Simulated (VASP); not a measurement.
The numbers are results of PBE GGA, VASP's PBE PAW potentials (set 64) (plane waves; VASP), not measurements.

Gaps are without spin-orbit coupling.

```yaml
volume_per_atom: 24.87 Å³/atom
band gap (over mesh and band path): 1.10 eV
smallest direct gap (over mesh and band path): 1.68 eV
```

Question: Which relaxed crystal gives these values?
A) SiC, P6_3mc (186)
B) C, Fd-3m (227)
C) WS2, P6_3/mmc (194)
D) ZrS2, P-3m1 (164)

Answer: D, ZrS2, P-3m1 (164)
